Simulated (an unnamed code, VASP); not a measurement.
# MgCl2: VASP beside the unnamed code

Contents of POSCAR:

```
MgCl2
1.0
    3.5156846337      0.0000000000      0.0000000000
   -1.7578423168      3.0446722045      0.0000000000
    0.0000000000      0.0000000000     32.0000000000
Mg Cl
1 2
Direct
    0.0000000000      0.0000000000      0.5000000000
    0.3333333333      0.6666666667      0.5481238116
    0.3333333333      0.6666666667      0.4518761884
```

The input INCAR.step1:

```
PREC = Accurate ; ENCUT = 520
ISMEAR = 0 ; SIGMA = 0.02
LREAL = False ; LASPH = True
NELM = 100 ; LDIPOL = True
IDIPOL = 3 ; DIPOL = 0.5 0.5 0.500
NBANDS = 15 ; GGA = PE
ALGO = Normal ; EDIFF = 1E-4
LWAVE = True ; LCHARG = False
```

INCAR.step2

```
PREC = Accurate ; ENCUT = 520
EDIFF = 1E-6 ; ISMEAR = 0
SIGMA = 0.02 ; LREAL = False
LASPH = True ; NELM = 100
ALGO = Normal ; ISIF = 2
LWAVE = False ; LCHARG = True
LDIPOL = True ; IDIPOL = 3
DIPOL = 0.5 0.5 0.500 ; METAGGA = R2SCAN
LMIXTAU = True ; LELF = True
LVHAR = True ; LVACPOTAV = True
NBANDS = 15 ; ISTART = 1
```

The input KPOINTS:

```
regular mesh
0
Gamma
  9 9 1
```

Input for the unnamed code:

```yaml
crystal:
  lattice:
    - [3.5156846337, 0.0, 0.0]
    - [-1.7578423168, 3.0446722045, 0.0]
    - [0.0, 0.0, 32.0]
  atoms:
    - { symbol: Mg, position: [0.0, 0.0, 0.5] }
    - { symbol: Cl, position: [0.3333333333, 0.6666666667, 0.5481238116] }
    - { symbol: Cl, position: [0.3333333333, 0.6666666667, 0.4518761884] }
  periodic: [true, true, false]
basis:
  ecutwfc: 500
kpoints:
  mp_grid: { grid: [9, 9, 1] }
  band_path:
    path:
      - [0, 0, 0]
      - [0.5, 0, 0]
      - [0.333333333333, 0.333333333333, 0]
      - [0, 0, 0]
    npoints: 8
hamiltonian:
  xc: r2scan
scf:
  occupations: { method: gaussian, width: 0.02 }
output:
  forces: true
  stress: true
  eigenvalues: true
  populations: true
```

Alike in both runs: task single point; functional r2SCAN; k mesh 9 × 9 × 1; occupations gaussian, width 0.02 eV; no spin polarisation.

|  | VASP | unnamed code |
| --- | --- | --- |
| version | VASP 6.6.1 | unnamed code |
| potentials or method | VASP PAW PBE potentials, release 64 (Mg, Cl) | scalar-relativistic, plane waves, PAW |
| plane-wave cutoff (eV) | 520 | 500 |
| valence electrons in the cell | 16 | 24 |

```csv
,VASP,unnamed code,unnamed code less VASP
gap on the k mesh at the Fermi level (eV),5.69,5.70,+0.010
least direct gap on the mesh (eV),5.69,5.70,+0.010
rms of the force components (eV/Å),0.050,0.033,-0.0170
```

Atom by atom the forces differ by 0.017 eV/Å (rms over components). With one functional, cell and mesh, what is left measures potentials, basis and numerics. The two sets of potentials don't hold the same shells in valence.

Caveats: the PAW data sets were made with another functional, which shifts forces and pressure a little (VASP).
